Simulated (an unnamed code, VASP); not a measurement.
**SnO: VASP beside the unnamed code**

Wanted: the spread between two codes on one cell, functional and k mesh. The cell is generated by rule, not measured, and may not be a known phase. The cell is taken from a series of runs on this material, whose earlier steps may have relaxed, scaled, displaced or heated it; both programs get it as it stands.

Calculated with the unnamed code; plane waves, with VASP 6.6.1 beside it; PBEsol.

The structure was built from a prototype and need not be the compound's stable phase.

## (1) Starting point

It takes space group P2/m (No. 10, monoclinic). Conventional cell: a = 4.357 Å, b = 3.081 Å, c = 4.357 Å, α = 90.00°, β = 90.00°, γ = 90.00°. Nearest to Sn lie 4 O at 2.43 to 2.55 Å. Nearest to O lie 4 Sn at 2.43 to 2.55 Å and 1 O at 2.48 Å. Farther neighbours and most contacts between anions are not listed.

Structure file:

```xyz
4
Lattice="-3.0806 0.0000 0.0000 0.0000 -3.0806 -3.0806 0.0000 -3.0806 3.0806" Properties=species:S:1:pos:R:3 pbc="T T T"
Sn    0.0000   -3.0737    3.0581
Sn    0.0000   -3.0874    0.0224
O    -1.5403   -1.8462    1.6340
O    -1.5403   -4.3149    1.4465
```

## (2) VASP: single point, PBEsol, pair 1

A single point takes one fixed geometry, so differences don't come from the geometry; what else differs is listed under the comparison.

Lines of VASP's logs that name or quote its potential files are left out.

File INCAR:

```
SYSTEM = SnO
PREC = Accurate
ENCUT = 600
EDIFF = 1E-06
NELM = 120
ISMEAR = 1
SIGMA = 0.15
LREAL = .FALSE.
ALGO = Normal
GGA = PS
NBANDS = 26
LORBIT = 11
LWAVE = .FALSE.
LCHARG = .FALSE.
ISIF = 2
LASPH = .TRUE.
GGA_COMPAT = .FALSE.
KPAR = 2
```

File POSCAR:

```
SnO
1.0
   -3.0805550157      0.0000000000      0.0000000000
    0.0000000000     -3.0805550157     -3.0805550157
    0.0000000000     -3.0805550157      3.0805550157
Sn O
2 2
Direct
    0.0000000000      0.0025256743      0.9952419494
    0.0000000000      0.4974743257      0.5047580506
    0.5000000000      0.0344388819      0.5648784941
    0.5000000000      0.4655611181      0.9351215059
```

File KPOINTS:

```
Automatic mesh
0
Gamma
12 8 8
0 0 0
```

PAW data sets: Sn_d and O (PBE family, release 64).

Launch:

```console
mpirun -np 2 vasp_std
```

Numbers of over 12 decimals in the logs are rounded to 6 here.

The log of the run:

```text
[banner, memory and clock lines left out]
running    2 mpi-ranks, on    1 nodes
 distrk:  each k-point on    1 cores,    2 groups
 distr:  one band on    1 cores,    1 groups

 POSCAR found type information on POSCAR SnO
 POSCAR found :  2 types and       4 ions
|                                                                             |
|               ----> ADVICE to this user running VASP <----                  |
|                                                                             |
|     You enforced a specific xc type in the INCAR file but a different       |
|     [... a line on the potential file left out ...]
|     I HOPE YOU KNOW WHAT YOU ARE DOING!                                     |
|                                                                             |

 LDA part: xc-table for (Slater+PW92), standard interpolation
 POSCAR, INCAR and KPOINTS ok, starting setup
 FFT: planning ... GRIDC
 FFT: planning ... GRID_SOFT
 FFT: planning ... GRID
 WAVECAR not read
 entering main loop
       N       E                     dE             d eps       ncg     rms          rms(c)
DAV:   1     0.429159501665E+03    0.42916E+03   -0.22126E+04 12826   0.270E+03
DAV:   2     0.387125689317E+02   -0.39045E+03   -0.37985E+03 12856   0.591E+02
DAV:   3    -0.218183333899E+02   -0.60531E+02   -0.59069E+02 14534   0.195E+02
DAV:   4    -0.246027898649E+02   -0.27845E+01   -0.27666E+01 14056   0.438E+01
DAV:   5    -0.246744670456E+02   -0.71677E-01   -0.71636E-01 15340   0.737E+00    0.103E+01
DAV:   6    -0.218123077168E+02    0.28622E+01   -0.20416E+01 20030   0.526E+01    0.616E+00
DAV:   7    -0.214892004416E+02    0.32311E+00   -0.29029E+00 14324   0.103E+01    0.208E+00
DAV:   8    -0.214457488048E+02    0.43452E-01   -0.32163E-01 12936   0.363E+00    0.524E-01
DAV:   9    -0.214380906506E+02    0.76582E-02   -0.27123E-02 21290   0.131E+00    0.162E-01
DAV:  10    -0.214384449580E+02   -0.35431E-03   -0.49874E-03 15748   0.778E-01    0.901E-02
DAV:  11    -0.214382886666E+02    0.15629E-03   -0.10555E-03 17804   0.264E-01    0.264E-02
DAV:  12    -0.214382894797E+02   -0.81307E-06   -0.11203E-04 12972   0.732E-02    0.127E-02
DAV:  13    -0.214382884900E+02    0.98966E-06   -0.86211E-06 13306   0.237E-02
   1 F= -.21438288E+02 E0= -.21438782E+02  d E =0.148103E-02
```

OUTCAR, selected parts (step 2):

```text
ion  position               nearest neighbor table
   1  0.000  0.003  0.995-   3 2.43   3 2.43   4 2.55   4 2.55   4 2.81   4 2.81   2 3.04   2 3.07
                             2 3.09   2 3.13
   2  0.000  0.497  0.505-   4 2.43   4 2.43   3 2.55   3 2.55   3 2.81   3 2.81   1 3.04   1 3.07
                             1 3.09   1 3.13
   3  0.500  0.034  0.565-   1 2.43   1 2.43   2 2.55   2 2.55   2 2.81   2 2.81
   4  0.500  0.466  0.935-   2 2.43   2 2.43   1 2.55   1 2.55   1 2.81   1 2.81

  LATTYP: Found a simple tetragonal cell.
 ALAT       =     4.3565626828
 C/A-ratio  =     0.7071067812

 Subroutine GETGRP returns: Found  4 space group operations
 (whereof  2 operations were pure point group operations)

The static configuration has the point symmetry C_1h.
 The point group associated with its full space group is C_2h.

 Found    238 irreducible k-points:

   k-points           NKPTS =    238   k-points in BZ     NKDIM =    238   number of bands    NBANDS=     26

   dimension x,y,z NGX =    28 NGY =   36 NGZ =   36
   dimension x,y,z NGXF=    56 NGYF=   72 NGZF=   72

   ENCUT  =  600.0 eV  44.10 Ry    6.64 a.u.   6.15  8.70  8.70*2*pi/ulx,y,z

   NELECT =      40.0000    total number of electrons

 k-points in reciprocal lattice and weights: Automatic mesh
   0.00000000  0.00000000  0.00000000       0.001
   0.08333333  0.00000000  0.00000000       0.003
   0.16666667  0.00000000  0.00000000       0.003
   0.25000000  0.00000000  0.00000000       0.003
   0.33333333  0.00000000  0.00000000       0.003
   0.41666667  0.00000000  0.00000000       0.003
   0.50000000  0.00000000  0.00000000       0.001
   0.00000000  0.12500000  0.00000000       0.003
   0.00000000  0.00000000  0.12500000       0.003
[...]
0.41666667  0.50000000  0.50000000       0.003
   0.50000000  0.50000000  0.50000000       0.001

 average (electrostatic) potential at core
       1 -98.1667       2 -98.1667       3 -66.3483       4 -66.3483

 E-fermi :   8.4197

 k-point     1 :       0.0000    0.0000    0.0000
  band No.  band energies     occupation
    ...
     16       3.1144      2.00000
     17       5.5086      2.00000
     18       6.4169      2.00000
     19       6.6697      2.00000
     20       6.6720      2.00000
     21      11.4290      0.00000
     22      11.7598      0.00000
     23      16.3045      0.00000
     24      16.6852      0.00000
     25      16.9532      0.00000
    ...

 k-point     2 :       0.0833    0.0000    0.0000
  band No.  band energies     occupation
    ...
     16       3.1553      2.00000
     17       5.5411      2.00000
     18       6.4624      2.00000
     19       6.5278      2.00000
     20       6.7272      2.00000
     21      11.3887     -0.00000
     22      11.6067      0.00000
     23      15.2659      0.00000
     24      16.2943      0.00000
     25      16.8620      0.00000
    ...

 k-point     3 :       0.1667    0.0000    0.0000
  band No.  band energies     occupation
    ...
     16       3.3490      2.00000
     17       5.6486      2.00000
     18       6.1627      2.00000
     19       6.5926      2.00000
     20       6.8801      2.00000
     21      11.0460     -0.00000
     22      11.3227     -0.00000
     23      13.5889      0.00000
     24      15.4692      0.00000
     25      16.2572      0.00000
    ...

  Total       -1.3168912      3.5210269     -0.1929692      0.0000000     -0.0187944      0.0000000
  in kB      -36.0864011     96.4857164     -5.2878822      0.0000000     -0.5150164      0.0000000
  external PRESSURE =      18.3704777 kB  Pullay stress =       0.0000000 kB

  energy-cutoff  :      600.00
  volume of cell :       58.47
      direct lattice vectors                 reciprocal lattice vectors
    -3.080555016  0.000000000  0.000000000    -0.324616829  0.000000000  0.000000000
     0.000000000 -3.080555016 -3.080555016     0.000000000 -0.162308414 -0.162308414
     0.000000000 -3.080555016  3.080555016     0.000000000 -0.162308414  0.162308414

 POSITION                                       TOTAL-FORCE (eV/Angst)
 -----------------------------------------------------------------------------------
      0.00000     -3.07368      3.05812         0.000000      0.079602     -0.513848
      0.00000     -3.08743      0.02244         0.000000     -0.079602      0.513848
     -1.54028     -1.84623      1.63405         0.000000      0.293426      0.280125
     -1.54028     -4.31488      1.44651         0.000000     -0.293426     -0.280125
 -----------------------------------------------------------------------------------
    total drift:                                0.000000     -0.000000      0.000000

  FREE ENERGIE OF THE ION-ELECTRON SYSTEM (eV)
  ---------------------------------------------------
  free  energy   TOTEN  =       -21.4382884900 eV

  energy  without entropy=      -21.4397695241  energy(sigma->0) =      -21.43878217

 total charge
# of ion       s       p       d       tot
------------------------------------------
    1        1.370   0.675  10.039  12.085
    2        1.370   0.675  10.039  12.085
    3        1.586   3.279   0.000   4.865
    4        1.586   3.279   0.000   4.865
--------------------------------------------------
tot          5.914   7.908  20.079  33.900

[... 3 further parts left out ...]
```

The run ends at a pressure of 1.84 GPa, with forces up to 0.52 eV/Å.

## (3) the unnamed code: single point, PBEsol, pair 1

The unnamed code runs on its default PAW (the set named soft_2) files.

The same cell, functional, mesh and smearing now go to the unnamed code, which takes its cutoff from its data sets.

File input.yaml:

```yaml
crystal:
  lattice:
    - [-3.0805550157, 0.0, 0.0]
    - [0.0, -3.0805550157, -3.0805550157]
    - [0.0, -3.0805550157, 3.0805550157]
  atoms:
    - { symbol: Sn, position: [0.0, 0.0025256743, -0.0047580506] }
    - { symbol: Sn, position: [0.0, 0.4974743257, 0.5047580506] }
    - { symbol: O, position: [0.5, 0.0344388819, 0.5648784941] }
    - { symbol: O, position: [0.5, 0.4655611181, -0.0648784941] }
kpoints:
  mp_grid: { grid: [12, 8, 8] }
hamiltonian:
  xc: pbesol
scf:
  occupations: { method: methfessel_paxton, width: 0.15 }
output:
  forces: true
  stress: true
  eigenvalues: true
```

Launch:

```console
dft run input.yaml --threads 4 --pin off --max-ram 7168MiB --backend cpu --events-out ev --progress --plain --runs-dir out
```

The log of the run:

```text
Engine: dft, aarch64-unknown-linux-gnu
Pseudopotentials: kind: paw
Pseudopotential: Sn, paw, valence charge 14, recommended cutoff 420 eV (normal), Sn.paw
Pseudopotential: O, paw, valence charge 6, recommended cutoff 420 eV (normal), O.paw
Functional definition: PBEsol
  exchange = pbesol_x
  correlation = pbesol_c
Crystal: 4 atoms, lattice volume = 58.468 Å³
Basis set: ecut = 420 eV, 1139 PW (Γ), exchange–correlation on 48×60×60 points (8 copies of the dense FFT grid, shifted against one another)
Bands: 24, of which v1, the nominal top of the filled ones, is band 20 counted from 1 (19 counted from 0)
Symmetry: 4 space group operations
Space group: P2/m (ITA 10), of the structure as read, at distance tolerance 3.9e-5 Å
k-points: 238 of 768
Non-local potential: Sn, projectors of the file, l = 0: 2, l = 1: 2, l = 2: 2, l = 3: 2
Non-local potential: O, projectors of the file, l = 0: 2, l = 1: 2, l = 2: 1
PAW form: soft (Blöchl's): semilocal exchange-correlation on the pseudo side does not see the compensation charge
PAW frozen core: Sn, regenerated for the run's functional, and the local potential with it (the file was generated under x = pbe(κ = 0.804, μ = 0.219515), c = pbe(β = 0.066725))
PAW frozen core: O, regenerated for the run's functional, and the local potential with it (the file was generated under x = pbe(κ = 0.804, μ = 0.219515), c = pbe(β = 0.066725))
PAW one-centre angular grid: Sn, 590 points (default); XC on 64 Gauss nodes
PAW one-centre angular grid: O, 110 points (default); XC on 64 Gauss nodes
Initial density: superposition of atomic densities (neutral atoms: chi_scale 0, normalization atom), corrected by the library's trained network
Initial wavefunctions: pseudopotential atomic-orbital guess
Functional: x = pbesol(κ = 0.804, μ = 0.123457), c = pbesol(β = 0.046)
SCF iter   1: F=—  HF=-13018.634645 eV  |F-HF|=—  |Δ(HF+E_count)|=         —  Δρ=1.44e-2  dr2=1.05e-1  ethr=1.77e-3  ⟨swp⟩=5.6  Hψ=25593  notcnv=0
preconditioner: auto → Kerker (q_TF=auto, 2.561 Å⁻¹)  [metal: Δε(μ)=0.075 eV  Ē_g=17.220 eV  σ=0.150 eV  W_gap=0.41  n_scr=18 (ndim 8)  ℏωp=30.7 eV  f_vac=0.000  D(μ)=0.35/eV (n_scr^D=0)]
SCF iter   2: F=—  HF=-13018.613604 eV  |F-HF|=—  |Δ(HF+E_count)|=   2.10e-2  S|Δr|=    0.00e0  Δρ=5.87e-3  dr2=2.01e-2  ethr=2.62e-4  ⟨swp⟩=1.0  Hψ=7617  notcnv=0
SCF iter   3: F=—  HF=-13018.609429 eV  |F-HF|=—  |Δ(HF+E_count)|=   4.17e-3  S|Δr|=    0.00e0  Δρ=8.65e-4  dr2=4.23e-4  ethr=5.02e-5  ⟨swp⟩=2.2  Hψ=7674  notcnv=0
SCF iter   4: F=—  HF=-13018.609388 eV  |F-HF|=—  |Δ(HF+E_count)|=   4.13e-5  S|Δr|=    0.00e0  Δρ=1.50e-4  dr2=1.22e-5  ethr=1.06e-6  ⟨swp⟩=2.6  Hψ=10029  notcnv=0
SCF iter   5: F=—  HF=-13018.609305 eV  |F-HF|=—  |Δ(HF+E_count)|=   8.29e-5  S|Δr|=    0.00e0  Δρ=6.29e-5  dr2=3.96e-6  ethr=3.04e-8  ⟨swp⟩=2.0  Hψ=9528  notcnv=0
SCF iter   6: F=—  HF=-13018.609304 eV  |F-HF|=—  |Δ(HF+E_count)|=   9.21e-7  S|Δr|=    0.00e0  Δρ=1.73e-5  dr2=3.42e-7  ethr=9.89e-9  ⟨swp⟩=2.0  Hψ=7232  notcnv=0
SCF iter   7: F=-13018.609304 eV  HF=-13018.609304 eV  |F-HF|=2.59e-9  |Δ(HF+E_count)|=   8.14e-8  S|Δr|=    0.00e0  Δρ=3.99e-6  dr2=1.31e-8  ethr=2.50e-10  ⟨swp⟩=6.0  Hψ=26227  notcnv=0
SCF 1 converged in 7 iterations: F = -13018.609304 eV  dr2 = 1.31e-8
  greatest PAW one-centre occupation: 0.993 electrons in one spin orbital (limit 2), on the Sn atom at site 1 (counted from 0), in its partial waves of l = 2
SCF converged after 7 iterations
Stability not checked: this state was not tested for a lower state beside it, because cold or Methfessel-Paxton smearing, or corrected tetrahedra, fill the levels in a way that the test cannot read (fill_not_monotonic; see scf.lower_state_search)
Free energy (F): -13018.609304 eV
Harris-Foulkes:  -13018.609304 eV  (|F-HF|=2.59e-9)
Internal energy: -13018.610760 eV  (E = F + TS)
E sigma→0 (E₀):  -13018.609668 eV
Entropy (-TS):   0.001456 eV (0.364 meV/atom)
Fermi energy:    11.800460 eV
Step filling:    the computed levels leave a gap of 0.0170 eV = 0.1 smearing widths at the electron count; against every level under it full and every level over it empty, smearing changes F+E_penalty+E_count by +0.237 meV and its σ→0 estimate by -0.127 meV
--- Per-component energies (eV) ---
  E_band       = -82.250274
  E_kinetic    = 719.265281
  E_local      = -1855.889215  (includes V_loc(G=0)·N_el)
  E_nonlocal   = 34.847565
  E_hartree    = 1085.637266
  E_xc         = -907.045971
  E_vxc        = -383.793434  (∫ρ·V_xc dr)
  E_paw        = -8426.649578  (= ΣΔE_a)
  E_vpaw       = -767.957446  (= ΣTr[D̂ρ^β])
  E_aug_tail   = 0.004638  (compensation charges beyond the density's cutoff)
  E_ewald      = -3669.421001
  E_core_change = 0.640255  (= ΣΔE_core)
  E_smearing   = 0.001456  (= −TS)
  E_closure    = 0.000000  (closes the sum)
  Σ components = -13018.609304   (vs F -13018.609304, Δ=0.00e0)
--- Forces (eV/Å), atoms counted from 1 ---
  atom   1  Sn     0.00000000     0.08941129    -0.54685859
  atom   2  Sn     0.00000000    -0.08941129     0.54685859
  atom   3  O      0.00000000     0.27589384     0.28941174
  atom   4  O      0.00000000    -0.27589384    -0.28941174
  max |Σ_I F_I| component: 0.00e0 eV/Å
--- Stress (GPa, compression-positive) ---
       -3.648041       0.000000       0.000000
        0.000000       9.710889      -0.043042
        0.000000      -0.043041      -0.580715
  P = ⅓ Tr σ = 1.8274 GPa (18.274 kbar)
--- Band table (eV; the first three rows and the last of 238) ---
  k-point 0: bands = [... 16 lower, 8.8950, 9.8012, 10.0511, 10.0555, 14.8164, 15.1459, 19.6846, 20.0631]
  k-point 1: bands = [... 16 lower, 8.9386, 9.6808, 10.0515, 10.3057, 14.7218, 15.0724, 18.8935, 19.3518]
  k-point 2: bands = [... 16 lower, 9.0513, 9.4787, 10.0354, 10.9556, 14.3090, 15.1456, 17.9637, 18.1333]
  k-point 237: bands = [... 16 lower, 7.3041, 7.9242, 10.0359, 10.5655, 14.7309, 15.1608, 15.6469, 16.0057]
```

It took 3.6 s on 4 threads of Arm Neoverse V2, shared host.

The run ends at a pressure of 1.83 GPa, with forces up to 0.55 eV/Å.

## (4) Comparison

Known differences besides the potentials themselves: the cutoff is 420 eV in the unnamed code and 600 eV in VASP; the unnamed code makes its cores anew for this functional, VASP keeps those of its PBE data sets. Total energies have different zeros and are not compared.

Both answers:

```csv
quantity,unnamed code,VASP,difference
pressure (GPa),1.83,1.84,-0.01
```

Forces (eV/Å; atoms numbered as in POSCAR):

```csv
atom,"unnamed code x, y, z","VASP x, y, z"
Sn1,"0.000, 0.089, -0.547","0.000, 0.080, -0.514"
Sn2,"0.000, -0.089, 0.547","0.000, -0.080, 0.514"
O3,"0.000, 0.276, 0.289","0.000, 0.293, 0.280"
O4,"0.000, -0.276, -0.289","0.000, -0.293, -0.280"
```

The forces differ by 16 meV/Å r.m.s., which is 6.0 % of the r.m.s. force of 0.269 eV/Å (both taken over all components).

(Part 1 of 2 ends here.)

[Lines on the potential files, build, host, timing and source positions are cut from VASP's logs without a mark.]

[Logs are printed without paths, hosts, clocks, repeated set-up lines and the standing remarks that a program may print on its own settings, such as how far it seeks lower states.]

[Hosts, paths, dates, database ids (printed as entryN), source tags and the programs' standing remarks are cut or masked in the printed files.]

[VASP runs that did not converge can be left out without a line of their own.]
